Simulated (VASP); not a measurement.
Calculation: PBEsol GGA, VASP's PBE PAW potentials (set 64) (plane waves; VASP).

Gaps are without spin-orbit coupling.

```yaml
volume_per_atom: 7.88 Å³/atom
band gap (over mesh and band path): 2.73 eV
smallest direct gap (over mesh and band path): 2.73 eV
```

Task: Which relaxed crystal gives these values?
(A) LiH, Fm-3m (225)
(B) Si, P6_3/mmc (194)
(C) KMgH3, Pm-3m (221)
(D) B, R-3m (166)

Result: A, LiH, Fm-3m (225)
